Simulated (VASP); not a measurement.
# TaNbO6 (Fm-3m) in VASP: further runs

Runs on TaNbO6. Level: PBEsol. Tasks: relaxation of cell and atoms.

All numbers are computed with VASP 6.6.1; they aren't measurements. Logs are shortened: lines on timing, memory, paths and dates and some standing lists are left out, and cuts for length are marked.

## (1) The cell of the first run

It takes space group Fm-3m (No. 225, cubic). The conventional cell has a = 8.089 Å, b = 8.089 Å, c = 8.089 Å, α = 90.00°, β = 90.00°, γ = 90.00°. Within 2.7 Å of Ta (site symmetry m-3m) lie 6 O at 2.01 Å. Nb (site symmetry m-3m) has 6 O at 2.03 Å within 2.7 Å. Within 2.7 Å of O (site symmetry 4mm) lie 1 Ta at 2.01 Å and 1 Nb at 2.03 Å.

## (2) Relaxation of cell and atoms, PBEsol

File INCAR:

```
  ALGO = Normal
  EDIFF = 1E-6
  EDIFFG = -0.01
  ENCUT = 600
  GGA = PS
  IBRION = 2
  ISIF = 3
  ISMEAR = -1
  LASPH = T
  LCHARG = F
  LREAL = F
  LWAVE = F
  NELM = 100
  NSW = 80
  PREC = Accurate
  SIGMA = 0.02
```

File KPOINTS:

```
k-points
0
Gamma
  9 9 9
```

File POSCAR:

```
TaNbO6
1.0
    0.0000000000      4.0444280000      4.0444280000
    4.0444280000      0.0000000000      4.0444280000
    4.0444280000      4.0444280000      0.0000000000
Ta Nb O
1 1 6
Direct
    0.5000000000      0.5000000000      0.5000000000
    0.0000000000      0.0000000000      0.0000000000
    0.7490280000      0.2509720000      0.2509720000
    0.2509720000      0.7490280000      0.7490280000
    0.2509720000      0.7490280000      0.2509720000
    0.7490280000      0.2509720000      0.7490280000
    0.2509720000      0.2509720000      0.7490280000
    0.7490280000      0.7490280000      0.2509720000
```

Potentials or basis: VASP PAW PBE potentials, release 64 (Ta_pv, Nb_sv, O).

Started as:

```
$ cat potpaw_PBE.64/Ta_pv/POTCAR potpaw_PBE.64/Nb_sv/POTCAR potpaw_PBE.64/O/POTCAR > POTCAR
$ mpirun -np 1 vasp_std > vasp.out
```

OUTCAR:

```text
EDIFF = 1E-6
   EDIFFG = -0.01
   ENCUT = 600
   GGA = PS
   IBRION = 2
   ISIF = 3
   ISMEAR = -1
   LASPH = T
   LREAL = F
   NELM = 100
   NSW = 80
   PREC = Accurate

 ion  position               nearest neighbor table
   1  0.500  0.500  0.500-   3 2.01   4 2.01   5 2.01   6 2.01   7 2.01   8 2.01
   2  0.000  0.000  0.000-   3 2.03   4 2.03   5 2.03   6 2.03   7 2.03   8 2.03
   3  0.749  0.251  0.251-   1 2.01   2 2.03
   4  0.251  0.749  0.749-   1 2.01   2 2.03
   5  0.251  0.749  0.251-   1 2.01   2 2.03
   6  0.749  0.251  0.749-   1 2.01   2 2.03
   7  0.251  0.251  0.749-   1 2.01   2 2.03
   8  0.749  0.749  0.251-   1 2.01   2 2.03

  LATTYP: Found a face centered cubic cell.
 ALAT       =     8.0888560000

  Lattice vectors:

 A1 = (   0.0000000000,   4.0444280000,   4.0444280000)
 A2 = (   4.0444280000,   0.0000000000,   4.0444280000)
 A3 = (   4.0444280000,   4.0444280000,   0.0000000000)

Analysis of symmetry for initial positions (statically):
=====================================================================
 Subroutine PRICEL returns:
 Original cell was already a primitive cell.

 Routine SETGRP: Setting up the symmetry group for a
 face centered cubic supercell.

 Subroutine GETGRP returns: Found 48 space group operations
 (whereof 48 operations were pure point group operations)
 out of a pool of 48 trial point group operations.

The static configuration has the point symmetry O_h .

Analysis of symmetry for dynamics (positions and initial velocities):
=====================================================================
 Subroutine PRICEL returns:
 Original cell was already a primitive cell.

 Routine SETGRP: Setting up the symmetry group for a
 face centered cubic supercell.

 Subroutine GETGRP returns: Found 48 space group operations
 (whereof 48 operations were pure point group operations)
 out of a pool of 48 trial point group operations.

The dynamic configuration has the point symmetry O_h .

 Subroutine INISYM returns: Found 48 space group operations
 (whereof 48 operations are pure point group operations),
 and found     1 'primitive' translations

----------------------------------------------------------------------------------------

                                     Primitive cell

  volume of cell :     132.3126

  direct lattice vectors                    reciprocal lattice vectors
     0.000000000  4.044428000  4.044428000    -0.123626876  0.123626876  0.123626876
     4.044428000  0.000000000  4.044428000     0.123626876 -0.123626876  0.123626876
     4.044428000  4.044428000  0.000000000     0.123626876  0.123626876 -0.123626876

  length of vectors
     5.719684930  5.719684930  5.719684930     0.214128031  0.214128031  0.214128031

  position of ions in fractional coordinates (direct lattice)
     0.500000000  0.500000000  0.500000000
     0.000000000  0.000000000  0.000000000
     0.749028000  0.250972000  0.250972000
     0.250972000  0.749028000  0.749028000
     0.250972000  0.749028000  0.250972000
     0.749028000  0.250972000  0.749028000
     0.250972000  0.250972000  0.749028000
     0.749028000  0.749028000  0.250972000

  ion indices of the primitive-cell ions
   primitive index   ion index
                 1           1
                 2           2
                 3           3
                 4           4
                 5           5
                 6           6
                 7           7
                 8           8

----------------------------------------------------------------------------------------

 KPOINTS: k-points

Automatic generation of k-mesh.
 Grid dimensions read from file:
 generate k-points for:    9    9    9

 Generating k-lattice:

  Cartesian coordinates                     Fractional coordinates (reciprocal lattice)
    -0.013736320  0.013736320  0.013736320     0.111111111  0.000000000  0.000000000
     0.013736320 -0.013736320  0.013736320     0.000000000  0.111111111  0.000000000
     0.013736320  0.013736320 -0.013736320     0.000000000  0.000000000  0.111111111

  Length of vectors
     0.023792003  0.023792003  0.023792003

  Shift w.r.t. Gamma in fractional coordinates (k-lattice)
     0.000000000  0.000000000  0.000000000

 Subroutine IBZKPT returns following result:
 ===========================================

 Found     35 irreducible k-points:

 Following reciprocal coordinates:
            Coordinates               Weight
  0.000000  0.000000  0.000000      1.000000
  0.111111  0.000000  0.000000      8.000000
  0.222222  0.000000  0.000000      8.000000
  0.333333  0.000000  0.000000      8.000000
  0.444444  0.000000  0.000000      8.000000
  0.111111  0.111111  0.000000      6.000000
[... 16 lines left out ...]
 -0.333333  0.333333  0.000000     12.000000
  0.444444  0.444444  0.000000      6.000000
 [... further k-points ...]
   k-points           NKPTS =     35   k-points in BZ     NKDIM =     35   number of bands    NBANDS=     36
   number of dos      NEDOS =    301   number of ions     NIONS =      8
   total plane-waves  NPLWV = 110592
   dimension x,y,z NGX =    48 NGY =   48 NGZ =   48
   dimension x,y,z NGXF=    96 NGYF=   96 NGZF=   96
   ions per type =               1   1   6
   NGX,Y,Z   is equivalent  to a cutoff of  13.95, 13.95, 13.95 a.u.
   NGXF,Y,Z  is equivalent  to a cutoff of  27.90, 27.90, 27.90 a.u.
 SYSTEM =  unknown system
   PREC   = accura    normal or accurate (medium, high low for compatibility)
   ISTART =      0    job   : 0-new  1-cont  2-samecut
   ICHARG =      2    charge: 1-file 2-atom 10-const
   ISPIN  =      1    spin polarized calculation?
   LNONCOLLINEAR =      F non collinear calculations
   LSORBIT =      F    spin-orbit coupling
   LASPH  =      T    aspherical Exc in radial PAW
   ENCUT  =  600.0 eV  44.10 Ry    6.64 a.u.  11.42 11.42 11.42*2*pi/ulx,y,z
   NELM   =    100;   NELMIN=  2; NELMDL= -5     # of ELM steps
   EDIFF  = 0.1E-05   stopping-criterion for ELM
   LREAL  =      F    real-space projection
   EDIFFG = -.1E-01   stopping-criterion for IOM
   NSW    =     80    number of steps for IOM
   IBRION =      2    ionic relax: 0-MD 1-quasi-New 2-CG
   NFREE  =      1    steps in history (QN), initial steepest desc. (CG)
   ISIF   =      3    stress and relaxation
   ISYM   =      2    0-nonsym 1-usesym 2-fastsym
   POTIM  = 0.5000    time-step for ionic-motion
   TEBEG  =    0.0;   TEEND  =   0.0 temperature during run
   PSTRESS=    0.0 pullay stress
   NELECT =      60.0000    total number of electrons
   NUPDOWN=      -1.0000    fix difference up-down
   EMIN   =  10.00;   EMAX   =-10.00  energy-range for DOS
   EFERMI =   0.00;   METHOD = LEGACY
   ISMEAR =    -1;   SIGMA  =   0.02  broadening in eV -4-tet -1-fermi 0-gaus
   EFERMI_NEDOS =   21; number of points for ismear=-14 and -15
   IALGO  =     38    algorithm
   IMIX   =      4    mixing-type and parameters
     AMIX     =   0.40;   BMIX     =  1.00
     AMIX_MAG =   1.60;   BMIX_MAG =  1.00
  volume/ion in A,a.u.               =      16.54       111.61
  Fermi-wavevector in a.u.,A,eV,Ry     =   1.257742  2.376787 21.523251  1.581914
  Thomas-Fermi vector in A             =   2.391386
   LORBIT       =      0    0 simple, 1 ext, 2 COOP (PROOUT), +10 PAW based schemes
   GGA     = PS    functional components
   LHFCALC =     F    Hartree Fock is set to
   AEXX    =    0.0000 exact exchange contribution
   IVDW    =     0    specifies the selected vdW correction
   LEPSILON=     F    determine dielectric tensor
   LRPA    =     F    only Hartree local field effects (RPA)
 conjugate gradient relaxation of ions
 non-spin polarized calculation
  energy-cutoff  :      600.00
  volume of cell :      132.31
 maximum number of plane-waves:      4477
 NGX is ok and might be reduce to    48
   NGX = 23   NGY = 23   NGZ = 23

--------------------------------------- Ionic step        1  -------------------------------------------

 number of electron      59.9999995 magnetization

 Free energy of the ion-electron system (eV)
  ---------------------------------------------------
  ext. energy  EPLUGINS =         0.00000000
  ---------------------------------------------------
  free energy    TOTEN  =       -71.49742202 eV

  energy without entropy =      -71.48722658  energy(sigma->0) =      -71.49232430

------------------------ aborting loop because EDIFF is reached ----------------------------------------

  FORCE on cell =-STRESS in cart. coord.  units (eV):
  Direction    XX          YY          ZZ          XY          YZ          ZX
  --------------------------------------------------------------------------------------
  -------------------------------------------------------------------------------------
  Total      -12.0825054    -12.0825054    -12.0825054      0.0000000     -0.0000000     -0.0000000
  in kB     -146.3073888   -146.3073888   -146.3073888      0.0000000     -0.0000000     -0.0000000
  external PRESSURE =    -146.3073888 kB  Pullay stress =       0.0000000 kB
[... 27 lines left out ...]
  energy  without entropy=      -71.4872265837  energy(sigma->0) =      -71.49232430

--------------------------------------- Ionic step        2  -------------------------------------------

 number of electron      60.0000001 magnetization

 E-fermi :   0.8853     XC(G=0): -10.0286

 val. band max:        0.8804978292   @ k =  -0.3333   0.4444   0.2222
 cond. band min:       0.8935351713   @ k =  -0.2222   0.3333   0.1111
 fundamental gap:      0.0130373421
 Fermi energy:         0.8853212537

 k-point     1 :       0.0000    0.0000    0.0000
  band No.  band energies     occupation
      1     -52.4990      2.00000
      2     -32.0910      2.00000
      3     -32.0910      2.00000
      4     -32.0910      2.00000
      5     -29.0388      2.00000
      6     -29.0388      2.00000
[... 1218 lines left out ...]
  energy  without entropy=      -72.0898761952  energy(sigma->0) =      -72.09453199

--------------------------------------- Ionic step        9  -------------------------------------------

 number of electron      60.0000009 magnetization

 Free energy of the ion-electron system (eV)
  ---------------------------------------------------
  ext. energy  EPLUGINS =         0.00000000
  ---------------------------------------------------
  free energy    TOTEN  =       -72.09942617 eV

  energy without entropy =      -72.09013109  energy(sigma->0) =      -72.09477863

 E-fermi :  -0.0735     XC(G=0):  -9.3928

 val. band max:       -0.0758262972   @ k =  -0.3333   0.4444   0.2222
 cond. band min:      -0.0643971028   @ k =  -0.2222   0.3333   0.1111
 fundamental gap:      0.0114291943
 Fermi energy:        -0.0734505287

 k-point     1 :       0.0000    0.0000    0.0000
  band No.  band energies     occupation
      1     -54.2117      2.00000
      2     -33.5965      2.00000
      3     -33.5965      2.00000
      4     -33.5965      2.00000
      5     -30.4526      2.00000
      6     -30.4526      2.00000
[... 962 lines left out ...]
  FREE ENERGIE OF THE ION-ELECTRON SYSTEM (eV)
  ---------------------------------------------------
  free  energy   TOTEN  =       -72.0994261713 eV

  energy  without entropy=      -72.0901310866  energy(sigma->0) =      -72.09477863

 reached required accuracy - stopping structural energy minimisation
```

It took 19 min on 1 thread of AMD EPYC 9R45 (Zen 5), shared host; peak memory 0.44 GiB.

What came out:

```yaml
Free_energy: -72.0994 eV
Relaxed_volume: 15.06 Å³/atom
Relaxed_cell: a = 5.544 Å, b = 5.544 Å, c = 5.544 Å, α = 60.00°, β = 60.00°, γ = 60.00°
Space_group_after_relaxing_to_0.1_Å: Fm-3m (No. 225)
Energy_gained_by_relaxing: 75.3 meV/atom
Ionic_steps: 9
Pressure_after_relaxing: 0.0 GPa
Band_gap_on_the_k_mesh: zero (bands 30 and 31 overlap by 0.52 eV)
```

The path:
| step | energy change (eV) | largest force (eV/Å) | pressure (GPa) | volume (Å³) |
| --- | --- | --- | --- | --- |
| 1 | 0.0000 | 0.3286 | -14.63 | 132.31 |
| 2 | 0.8428 | 0.1579 | 34.66 | 105.45 |
| 3 | -0.5972 | 0.2705 | -0.50 | 120.83 |
| 4 | -0.5980 | 0.2657 | 0.04 | 120.49 |
| 5 | -0.5979 | 0.2622 | 0.41 | 120.26 |
| 6 | -0.5949 | 0.3489 | 0.25 | 120.30 |
| 7 | -0.6018 | 0.0003 | 0.33 | 120.28 |
| 8 | -0.6018 | 0.0014 | -0.34 | 120.69 |
| 9 | -0.6020 | 0.0000 | 0.00 | 120.47 |

Final structure:
```
CELL_PARAMETERS angstrom
0.00000 3.92002 3.92002
3.92002 0.00000 3.92002
3.92002 3.92002 0.00000
ATOMIC_POSITIONS crystal
Ta 0.50000 0.50000 0.50000
Nb 0.00000 0.00000 0.00000
O 0.75041 0.24959 0.24959
O 0.24959 0.75041 0.75041
O 0.24959 0.75041 0.24959
O 0.75041 0.24959 0.75041
O 0.24959 0.24959 0.75041
O 0.75041 0.75041 0.24959
```

Caveat: the PAW data sets were made with another functional, which shifts forces and pressure a little; spin-orbit coupling is left out, which moves the levels of the heavy elements.

## (3) Relaxation of cell and atoms, PBEsol

This run uses another cell than the first one, of 15.07 Å³/atom.

File INCAR:

```
  PREC = Accurate
  ENCUT = 600
  EDIFF = 1E-6
  ISMEAR = -1
  SIGMA = 0.02
  LREAL = False
  LASPH = True
  NELM = 100
  ALGO = Normal
  ISIF = 3
  LWAVE = False
  LCHARG = False
  GGA = PS
  IBRION = 2
  NSW = 80
  EDIFFG = -0.01
```

File KPOINTS:

```
regular mesh
0
Gamma
  10 10 10
```

File POSCAR:

```
TaNbO6
1.0
    0.0000000000      3.9208757174      3.9208757174
    3.9208757174      0.0000000000      3.9208757174
    3.9208757174      3.9208757174      0.0000000000
Ta Nb O
1 1 6
Direct
    0.5000000000      0.5000000000      0.5000000000
    0.0000000000      0.0000000000      0.0000000000
    0.7501922703      0.2498077297      0.2498077297
    0.2498077297      0.7501922703      0.7501922703
    0.2498077297      0.7501922703      0.2498077297
    0.7501922703      0.2498077297      0.7501922703
    0.2498077297      0.2498077297      0.7501922703
    0.7501922703      0.7501922703      0.2498077297
```

Potentials or basis: VASP PAW PBE potentials, release 64 (Ta_pv, Nb_sv, O).

Started as:

```
$ cat potpaw_PBE.64/Ta_pv/POTCAR potpaw_PBE.64/Nb_sv/POTCAR potpaw_PBE.64/O/POTCAR > POTCAR
$ mpirun -np 1 vasp_std > vasp.out
```

Wall time 10 min (1 thread of AMD EPYC 7R13 (Zen 3), shared host); peak memory 0.47 GiB.

Results (log left out):

```yaml
Free_energy: -72.0769 eV
Relaxed_volume: 15.06 Å³/atom
Relaxed_cell: a = 5.544 Å, b = 5.544 Å, c = 5.544 Å, α = 60.00°, β = 60.00°, γ = 60.00°
Space_group_after_relaxing_to_0.1_Å: Fm-3m (No. 225)
Energy_gained_by_relaxing: 0.1 meV/atom
Ionic_steps: 3
Pressure_after_relaxing: 0.0 GPa
Band_gap_on_the_k_mesh: zero (bands 30 and 31 overlap by 0.53 eV)
```

Step by step:
| step | energy change (eV) | largest force (eV/Å) | pressure (GPa) | volume (Å³) |
| --- | --- | --- | --- | --- |
| 1 | 0.0000 | 0.0880 | -0.06 | 120.55 |
| 2 | 0.0006 | 0.1350 | 0.06 | 120.46 |
| 3 | -0.0005 | 0.0002 | -0.02 | 120.52 |

Final structure:
```yaml
crystal:
  lattice:
    - [0.00000, 3.92048, 3.92048]
    - [3.92048, 0.00000, 3.92048]
    - [3.92048, 3.92048, 0.00000]
  atoms:
    - { symbol: Ta, position: [0.50000, 0.50000, 0.50000] }
    - { symbol: Nb, position: [0.00000, 0.00000, 0.00000] }
    - { symbol: O, position: [0.75041, 0.24959, 0.24959] }
    - { symbol: O, position: [0.24959, 0.75041, 0.75041] }
    - { symbol: O, position: [0.24959, 0.75041, 0.24959] }
    - { symbol: O, position: [0.75041, 0.24959, 0.75041] }
    - { symbol: O, position: [0.24959, 0.24959, 0.75041] }
    - { symbol: O, position: [0.75041, 0.75041, 0.24959] }
```

Levels at points of the mesh, in eV from the Fermi level:
```csv
k point,band 28,band 29,band 30,band 31,band 32,band 33
"(0.00, 0.00, 0.00)",-0.42,0.36,0.36,0.36,2.65,2.65
"(0.50, 0.00, 0.00)",-0.40,-0.40,-0.19,-0.17,4.46,4.66
"(0.50, 0.50, 0.00)",-0.92,-0.48,-0.48,0.35,2.71,5.01
```

Caveat: the PAW data sets were made with another functional, which shifts forces and pressure a little; spin-orbit coupling is left out, which moves the levels of the heavy elements.
